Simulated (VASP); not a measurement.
Calculation: vdW-DF2, VASP's PBE PAW potentials (set 64) (plane waves; VASP).

Input for VASP

### INCAR
```
! general
SYSTEM   = Mo
PREC     = Accurate
ENCUT    = 520
LREAL    = .FALSE.
LASPH    = .TRUE.
ICHARG   = 11

! electronic loop
EDIFF    = 1E-7
NELM     = 100
ALGO     = Normal
LMAXMIX  = 4

! smearing
ISMEAR   = 0
SIGMA    = 0.05

! functional
GGA      = ML
LUSE_VDW = .TRUE.
AGGAC    = 0.0
ZAB_VDW  = -1.8867

! output
LWAVE    = .FALSE.
LCHARG   = .FALSE.
LORBIT   = 11
```

File POSCAR:
```
Mo
1
   -1.6152943850     1.6152943850     1.6152943850
    1.6152943850    -1.6152943850     1.6152943850
    1.6152943850     1.6152943850    -1.6152943850
Mo
1
Direct
  0.0000000000   0.0000000000   0.0000000000
```

File KPOINTS:
```
k-points along high-symmetry lines
15
Line-mode
Reciprocal
  0.000000   0.000000   0.000000 ! GAMMA
  0.500000  -0.500000   0.500000 ! H

  0.500000  -0.500000   0.500000 ! H
  0.000000   0.000000   0.500000 ! N

  0.000000   0.000000   0.500000 ! N
  0.000000   0.000000   0.000000 ! GAMMA

  0.000000   0.000000   0.000000 ! GAMMA
  0.250000   0.250000   0.250000 ! P

  0.250000   0.250000   0.250000 ! P
  0.500000  -0.500000   0.500000 ! H

  0.250000   0.250000   0.250000 ! P
  0.000000   0.000000   0.500000 ! N
```

POTCAR, in this order: Mo_sv (PBE.64 set). Program: vasp_std. Read from the step before: CHGCAR.

Output of the run:

### OSZICAR
```
       N       E                     dE             d eps       ncg     rms          rms(c)
DAV:   1     0.951360037042E+02    0.95136E+02   -0.84494E+03  2004   0.131E+03
DAV:   2    -0.610653623704E+01   -0.10124E+03   -0.97472E+02  2157   0.338E+02
DAV:   3    -0.744319555348E+01   -0.13367E+01   -0.13174E+01  2192   0.387E+01
DAV:   4    -0.744776813277E+01   -0.45726E-02   -0.45721E-02  2194   0.258E+00
DAV:   5    -0.744779553752E+01   -0.27405E-04   -0.27402E-04  2258   0.199E-01
DAV:   6    -0.744779590688E+01   -0.36936E-06   -0.36717E-06  2275   0.210E-02
DAV:   7    -0.744779591300E+01   -0.61145E-08   -0.64294E-08  2086   0.222E-03
   1 F= -.74477959E+01 E0= -.74474590E+01  d E =-.673885E-03
```

OUTCAR:
```
 val. band max:       11.9138708993   @ k =   0.0000   0.0000   0.3929

 cond. band min:      11.9836280319   @ k =   0.0000   0.0000   0.2143



 k-point     1 :       0.0000    0.0000    0.0000
  band No.  band energies     occupation
      1     -49.8441      2.00000
      2     -23.2064      2.00000
      3     -23.2064      2.00000
      4     -23.2064      2.00000
      5       4.7957      2.00000
      6      10.3621      2.00000
      7      10.3621      2.00000
      8      10.3621      2.00000
      9      13.1396      0.00000
     10      13.1396      0.00000
     11      26.4704      0.00000

 k-point     2 :       0.0357   -0.0357    0.0357
  band No.  band energies     occupation
      1     -49.8394      2.00000
      2     -23.2262      2.00000
      3     -23.2155      2.00000
      4     -23.2155      2.00000
      5       4.9004      2.00000
      6      10.3563      2.00000
      7      10.3563      2.00000
      8      10.4071      2.00000
      9      13.0114      0.00000
     10      13.1849      0.00000
     11      26.5656      0.00000

 k-point     3 :       0.0714   -0.0714    0.0714
  band No.  band energies     occupation
      1     -49.8256      2.00000
      2     -23.2829      2.00000
      3     -23.2424      2.00000
      4     -23.2424      2.00000
      5       5.2062      2.00000
      6      10.3464      2.00000
      7      10.3464      2.00000
      8      10.5413      2.00000
      9      12.6485      0.00000
     10      13.3158      0.00000
     11      26.8226      0.00000

 k-point     4 :       0.1071   -0.1071    0.1071
  band No.  band energies     occupation
      1     -49.8036      2.00000
      2     -23.3689      2.00000
      3     -23.2859      2.00000
      4     -23.2859      2.00000
      5       5.6884      2.00000
      6      10.3527      2.00000
      7      10.3527      2.00000
      8      10.7617      2.00000
      9      12.1057      0.00002
     10      13.5176      0.00000
...
```

Mo is a metal, with bands crossing the Fermi level. The "val. band max" and "cond. band min" are only the highest filled and lowest empty levels among the k-points sampled along the lines, so the space between them is no band gap. The occupations too rest on a Fermi level found from these lines, not from a full mesh.

The density is held fixed in this step, so its total energy and stress have no physical meaning.

The compound is Mo in the bcc structure. It was relaxed first, which changed the volume by +8 %.
